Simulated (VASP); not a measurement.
# LuAs (F-43m) in VASP: further runs

Runs on LuAs. Level: r2SCAN. Tasks: single point.

Everything below comes from runs of VASP 6.6.1. Logs are shortened: lines on timing, memory, paths and dates and some standing lists are left out, and cuts for length are marked.

### 1 The cell of the first run

Symmetry: F-43m, No. 216, cubic system. The conventional cell has a = 6.311 Å, b = 6.311 Å, c = 6.311 Å, α = 90.00°, β = 90.00°, γ = 90.00°. Within 3.6 Å of Lu (site symmetry -43m) lie 4 As at 2.73 Å. Within 3.6 Å of As (site symmetry -43m) lie 4 Lu at 2.73 Å.

### 2 Single point, r2SCAN

File POSCAR:

```
LuAs
1.0
    0.0000000000      3.1553796760      3.1553796760
    3.1553796760      0.0000000000      3.1553796760
    3.1553796760      3.1553796760      0.0000000000
Lu As
1 1
Direct
    0.0000000000      0.0000000000      0.0000000000
    0.2500000000      0.2500000000      0.2500000000
```

File INCAR.step1:

```
SYSTEM = LuAs
PREC = Accurate ; ENCUT = 560
ISMEAR = 0 ; SIGMA = 0.01
LREAL = .FALSE. ; LASPH = .TRUE.
NELM = 120 ; NBANDS = 27
GGA = PE ; ALGO = Normal
EDIFF = 1E-5 ; LWAVE = .TRUE.
LCHARG = .FALSE. ; GGA_COMPAT = .FALSE.
```

File INCAR.step2:

```
SYSTEM = LuAs
PREC = Accurate ; ENCUT = 560
EDIFF = 1E-6 ; ISMEAR = 0
SIGMA = 0.01 ; LREAL = .FALSE.
LASPH = .TRUE. ; NELM = 120
ALGO = Normal ; ISIF = 2
LWAVE = .FALSE. ; LCHARG = .TRUE.
METAGGA = R2SCAN ; LMIXTAU = .TRUE.
LELF = .TRUE. ; LVHAR = .TRUE.
NBANDS = 27 ; ISTART = 1
GGA_COMPAT = .FALSE.
```

File KPOINTS:

```
regular mesh
0
G
  6 6 6
  0 0 0
```

Potentials or basis: VASP PAW PBE potentials, release 64 (Lu, As_d).

On the command line:

```
$ cat potpaw_PBE.64/Lu/POTCAR potpaw_PBE.64/As_d/POTCAR > POTCAR
$ cp INCAR.step1 INCAR
$ mpirun -np 1 vasp_std > vasp.out
$ cp INCAR.step2 INCAR
$ mpirun -np 1 vasp_std > vasp.out
```

OUTCAR:

```text
SYSTEM = LuAs
   PREC = Accurate
   ENCUT = 560
   EDIFF = 1E-6
   ISMEAR = 0
   LREAL = .FALSE.
   LASPH = .TRUE.
   NELM = 120
   ISIF = 2
   METAGGA = R2SCAN
   ISTART = 1

 ion  position               nearest neighbor table
   1  0.000  0.000  0.000-   2 2.73   2 2.73   2 2.73   2 2.73
   2  0.250  0.250  0.250-   1 2.73   1 2.73   1 2.73   1 2.73

  LATTYP: Found a face centered cubic cell.
 ALAT       =     6.3107593520

  Lattice vectors:

 A1 = (   0.0000000000,   3.1553796760,   3.1553796760)
 A2 = (   3.1553796760,   0.0000000000,   3.1553796760)
 A3 = (   3.1553796760,   3.1553796760,   0.0000000000)

Analysis of symmetry for initial positions (statically):
=====================================================================
 Subroutine PRICEL returns:
 Original cell was already a primitive cell.

 Routine SETGRP: Setting up the symmetry group for a
 face centered cubic supercell.

 Subroutine GETGRP returns: Found 24 space group operations
 (whereof 24 operations were pure point group operations)
 out of a pool of 48 trial point group operations.

The static configuration has the point symmetry T_d .

Analysis of symmetry for dynamics (positions and initial velocities):
=====================================================================
 Subroutine PRICEL returns:
 Original cell was already a primitive cell.

 Routine SETGRP: Setting up the symmetry group for a
 face centered cubic supercell.

 Subroutine GETGRP returns: Found 24 space group operations
 (whereof 24 operations were pure point group operations)
 out of a pool of 48 trial point group operations.

The dynamic configuration has the point symmetry T_d .

 Subroutine INISYM returns: Found 24 space group operations
 (whereof 24 operations are pure point group operations),
 and found     1 'primitive' translations

----------------------------------------------------------------------------------------

                                     Primitive cell

  volume of cell :      62.8326

  direct lattice vectors                    reciprocal lattice vectors
     0.000000000  3.155379676  3.155379676    -0.158459536  0.158459536  0.158459536
     3.155379676  0.000000000  3.155379676     0.158459536 -0.158459536  0.158459536
     3.155379676  3.155379676  0.000000000     0.158459536  0.158459536 -0.158459536

  length of vectors
     4.462380732  4.462380732  4.462380732     0.274459968  0.274459968  0.274459968

  position of ions in fractional coordinates (direct lattice)
     0.000000000  0.000000000  0.000000000
     0.250000000  0.250000000  0.250000000

  ion indices of the primitive-cell ions
   primitive index   ion index
                 1           1
                 2           2

----------------------------------------------------------------------------------------

 KPOINTS: regular mesh

Automatic generation of k-mesh.
 Grid dimensions read from file:
 generate k-points for:    6    6    6

 Generating k-lattice:

  Cartesian coordinates                     Fractional coordinates (reciprocal lattice)
    -0.026409923  0.026409923  0.026409923     0.166666667  0.000000000  0.000000000
     0.026409923 -0.026409923  0.026409923     0.000000000  0.166666667  0.000000000
     0.026409923  0.026409923 -0.026409923     0.000000000  0.000000000  0.166666667

  Length of vectors
     0.045743328  0.045743328  0.045743328

  Shift w.r.t. Gamma in fractional coordinates (k-lattice)
     0.000000000  0.000000000  0.000000000

 Subroutine IBZKPT returns following result:
 ===========================================

 Found     16 irreducible k-points:

 Following reciprocal coordinates:
            Coordinates               Weight
  0.000000  0.000000  0.000000      1.000000
  0.166667  0.000000  0.000000      8.000000
  0.333333  0.000000  0.000000      8.000000
  0.500000  0.000000  0.000000      4.000000
  0.166667  0.166667  0.000000      6.000000
  0.333333  0.166667  0.000000     24.000000
[... 8 lines left out ...]
 -0.333333  0.333333  0.166667     24.000000
 -0.333333  0.500000  0.166667     12.000000
   k-points           NKPTS =     16   k-points in BZ     NKDIM =     16   number of bands    NBANDS=     27
   number of dos      NEDOS =    301   number of ions     NIONS =      2
   total plane-waves  NPLWV =  46656
   dimension x,y,z NGX =    36 NGY =   36 NGZ =   36
   dimension x,y,z NGXF=    72 NGYF=   72 NGZF=   72
   ions per type =               1   1
   NGX,Y,Z   is equivalent  to a cutoff of  13.41, 13.41, 13.41 a.u.
   NGXF,Y,Z  is equivalent  to a cutoff of  26.82, 26.82, 26.82 a.u.
 SYSTEM =  LuAs
   PREC   = accura    normal or accurate (medium, high low for compatibility)
   ISTART =      1    job   : 0-new  1-cont  2-samecut
   ICHARG =      0    charge: 1-file 2-atom 10-const
   ISPIN  =      1    spin polarized calculation?
   LNONCOLLINEAR =      F non collinear calculations
   LSORBIT =      F    spin-orbit coupling
   LASPH  =      T    aspherical Exc in radial PAW
   ENCUT  =  560.0 eV  41.16 Ry    6.42 a.u.   8.61  8.61  8.61*2*pi/ulx,y,z
   NELM   =    120;   NELMIN=  2; NELMDL=  0     # of ELM steps
   EDIFF  = 0.1E-05   stopping-criterion for ELM
   LREAL  =      F    real-space projection
   EDIFFG = 0.1E-04   stopping-criterion for IOM
   NSW    =      0    number of steps for IOM
   IBRION =     -1    ionic relax: 0-MD 1-quasi-New 2-CG
   NFREE  =      0    steps in history (QN), initial steepest desc. (CG)
   ISIF   =      2    stress and relaxation
   ISYM   =      2    0-nonsym 1-usesym 2-fastsym
   POTIM  = 0.5000    time-step for ionic-motion
   TEBEG  =    0.0;   TEEND  =   0.0 temperature during run
   PSTRESS=    0.0 pullay stress
   NELECT =      40.0000    total number of electrons
   NUPDOWN=      -1.0000    fix difference up-down
   EMIN   =  10.00;   EMAX   =-10.00  energy-range for DOS
   EFERMI =   0.00;   METHOD = LEGACY
   ISMEAR =     0;   SIGMA  =   0.01  broadening in eV -4-tet -1-fermi 0-gaus
   EFERMI_NEDOS =   21; number of points for ismear=-14 and -15
   IALGO  =     38    algorithm
   IMIX   =      4    mixing-type and parameters
     AMIX     =   0.40;   BMIX     =  1.00
     AMIX_MAG =   1.60;   BMIX_MAG =  1.00
  volume/ion in A,a.u.               =      31.42       212.01
  Fermi-wavevector in a.u.,A,eV,Ry     =   1.408315  2.661330 26.985139  1.983352
  Thomas-Fermi vector in A             =   2.530485
   LORBIT       =      0    0 simple, 1 ext, 2 COOP (PROOUT), +10 PAW based schemes
   METAGGA = R2SCAN    functional components
   LHFCALC =     F    Hartree Fock is set to
   AEXX    =    0.0000 exact exchange contribution
   IVDW    =     0    specifies the selected vdW correction
   LEPSILON=     F    determine dielectric tensor
   LRPA    =     F    only Hartree local field effects (RPA)
 non-spin polarized calculation
 Gauss-broadening in eV      SIGMA  =   0.01
  energy-cutoff  :      560.00
  volume of cell :       62.83
 maximum number of plane-waves:      1917
 NGX is ok and might be reduce to    36
   NGX = 17   NGY = 17   NGZ = 17

 number of electron      39.9999988 magnetization

 Free energy of the ion-electron system (eV)
  ---------------------------------------------------
  ext. energy  EPLUGINS =         0.00000000
  ---------------------------------------------------
  free energy    TOTEN  =       -55.14807492 eV

  energy without entropy =      -55.14807492  energy(sigma->0) =      -55.14807492

 E-fermi :  -0.0997     XC(G=0):  -9.9135

 val. band max:       -0.1601240698   @ k =   0.5000   0.5000   0.0000
 cond. band min:       1.8186945025   @ k =   0.5000   0.5000   0.0000
 fundamental gap:      1.9788185724
 Fermi energy:        -0.0997492720

 k-point     1 :       0.0000    0.0000    0.0000
  band No.  band energies     occupation
      1     -57.0700      2.00000
      2     -33.8580      2.00000
      3     -33.8579      2.00000
      4     -33.8579      2.00000
      5     -33.8443      2.00000
      6     -33.8443      2.00000
[... 19 lines left out ...]
     26       7.8658      0.00000
     27       9.3601      0.00000

 k-point     2 :       0.1667    0.0000    0.0000
  band No.  band energies     occupation
      1     -57.0698      2.00000
      2     -33.8577      2.00000
      3     -33.8577      2.00000
      4     -33.8571      2.00000
      5     -33.8443      2.00000
      6     -33.8443      2.00000
[... 19 lines left out ...]
     26       7.9370      0.00000
     27       8.2731      0.00000

 k-point     3 :       0.3333    0.0000    0.0000
  band No.  band energies     occupation
      1     -57.0694      2.00000
      2     -33.8573      2.00000
      3     -33.8573      2.00000
      4     -33.8554      2.00000
      5     -33.8443      2.00000
      6     -33.8443      2.00000
[... 19 lines left out ...]
     26       6.7710      0.00000
     27       8.5013      0.00000

 k-point     4 :       0.5000    0.0000    0.0000
  band No.  band energies     occupation
      1     -57.0692      2.00000
      2     -33.8571      2.00000
      3     -33.8571      2.00000
      4     -33.8545      2.00000
      5     -33.8443      2.00000
      6     -33.8443      2.00000
[... 19 lines left out ...]
     26       5.7969      0.00000
     27      10.2309      0.00000
[... 276 lines left out ...]
      4     -33.8548      2.00000
      5     -33.8445      2.00000
      6     -33.8442      2.00000
[... 19 lines left out ...]
     26       7.5429      0.00000
     27       8.8831      0.00000

 k-point    15 :      -0.3333    0.3333    0.1667
  band No.  band energies     occupation
      1     -57.0690      2.00000
      2     -33.8566      2.00000
      3     -33.8564      2.00000
      4     -33.8542      2.00000
      5     -33.8445      2.00000
      6     -33.8442      2.00000
[... 19 lines left out ...]
     26       7.9976      0.00000
     27       9.7477      0.00000

 k-point    16 :      -0.3333    0.5000    0.1667
  band No.  band energies     occupation
      1     -57.0690      2.00000
      2     -33.8564      2.00000
      3     -33.8562      2.00000
      4     -33.8542      2.00000
      5     -33.8446      2.00000
      6     -33.8441      2.00000
[... 19 lines left out ...]
     26       9.4153      0.00000
     27       9.6915      0.00000

------------------------ aborting loop because EDIFF is reached ----------------------------------------

  FORCE on cell =-STRESS in cart. coord.  units (eV):
  Direction    XX          YY          ZZ          XY          YZ          ZX
  --------------------------------------------------------------------------------------
  -------------------------------------------------------------------------------------
  Total        0.0925184      0.0925184      0.0925184     -0.0000000     -0.0000000      0.0000000
  in kB        2.3591404      2.3591404      2.3591404     -0.0000000     -0.0000000      0.0000000
  external PRESSURE =       2.3591404 kB  Pullay stress =       0.0000000 kB

 VOLUME and BASIS-vectors are now :
 -----------------------------------------------------------------------------
  energy-cutoff  :      560.00
  volume of cell :       62.83
      direct lattice vectors                 reciprocal lattice vectors
     0.000000000  3.155379676  3.155379676    -0.158459536  0.158459536  0.158459536
     3.155379676  0.000000000  3.155379676     0.158459536 -0.158459536  0.158459536
     3.155379676  3.155379676  0.000000000     0.158459536  0.158459536 -0.158459536

 POSITION                                       TOTAL-FORCE (eV/Angst)
 -----------------------------------------------------------------------------------
      0.00000      0.00000      0.00000         0.000000      0.000000      0.000000
      1.57769      1.57769      1.57769        -0.000000     -0.000000     -0.000000
 -----------------------------------------------------------------------------------
    total drift:                                0.000001      0.000001      0.000001

  FREE ENERGIE OF THE ION-ELECTRON SYSTEM (eV)
  ---------------------------------------------------
  free  energy   TOTEN  =       -55.1480749170 eV

  energy  without entropy=      -55.1480749170  energy(sigma->0) =      -55.14807492
```

It took 2.1 min on 1 thread of Intel Xeon Platinum 8259CL at 2.50GHz (Skylake/Cascade Lake), shared host; peak memory 0.24 GiB.

Results:

| Item | Value |
| --- | --- |
| Free energy | -55.1481 eV |
| Pressure | 0.2 GPa |
| Band gap on the k mesh | 1.98 eV |

Caveat: the structure was generated, so it needn't be the stable form of LuAs; the PAW data sets were made with another functional, which shifts forces and pressure a little; spin-orbit coupling is left out, which moves the levels of the heavy elements.

### 3 Single point, r2SCAN

POSCAR is that of step 2.

File INCAR.step1:

```
SYSTEM = LuAs
ALGO = Normal ; EDIFF = 1E-5
ENCUT = 560 ; GGA = PE
GGA_COMPAT = .False. ; ISMEAR = 1
LASPH = .True. ; LCHARG = .False.
LREAL = .False. ; LWAVE = .True.
NBANDS = 27 ; NELM = 120
PREC = Accurate ; SIGMA = 0.05
```

File INCAR.step2:

```
SYSTEM = LuAs
ALGO = Normal ; EDIFF = 1E-6
ENCUT = 560 ; GGA_COMPAT = .False.
ISIF = 2 ; ISMEAR = 1
ISTART = 1 ; LASPH = .True.
LCHARG = .False. ; LMIXTAU = .True.
LREAL = .False. ; LWAVE = .False.
METAGGA = R2SCAN ; NBANDS = 27
NELM = 120 ; PREC = Accurate
SIGMA = 0.05
```

File KPOINTS:

```
k-points
0
Gamma
  6 6 6
  0 0 0
```

Potentials or basis: VASP PAW PBE potentials, release 64 (Lu, As_d).

On the command line:

```
$ cat potpaw_PBE.64/Lu/POTCAR potpaw_PBE.64/As_d/POTCAR > POTCAR
$ cp INCAR.step1 INCAR
$ mpirun -np 1 vasp_std > vasp.out
$ cp INCAR.step2 INCAR
$ mpirun -np 1 vasp_std > vasp.out
```

Wall time 1.9 min (1 thread of Intel Xeon Platinum 8375C at 2.90GHz (Ice Lake), shared host); peak memory 0.24 GiB.

Results (log left out):

| Property | Result |
| --- | --- |
| Free energy | -55.1480 eV |
| Pressure | 0.2 GPa |
| Band gap on the k mesh | 1.98 eV |

Levels at points of the mesh, in eV from the valence-band top:
```tsv
k point	band 18	band 19	band 20	band 21	band 22	band 23
(0.00, 0.00, 0.00)	-0.62	-0.62	-0.62	3.18	4.17	4.17
(0.50, 0.00, 0.00)	-2.13	-0.34	-0.34	3.96	4.54	4.54
(0.50, 0.50, 0.00)	-2.33	0.00	0.00	1.98	3.68	5.28
```

Caveat: the structure was generated, so it needn't be the stable form of LuAs; the PAW data sets were made with another functional, which shifts forces and pressure a little; spin-orbit coupling is left out, which moves the levels of the heavy elements.
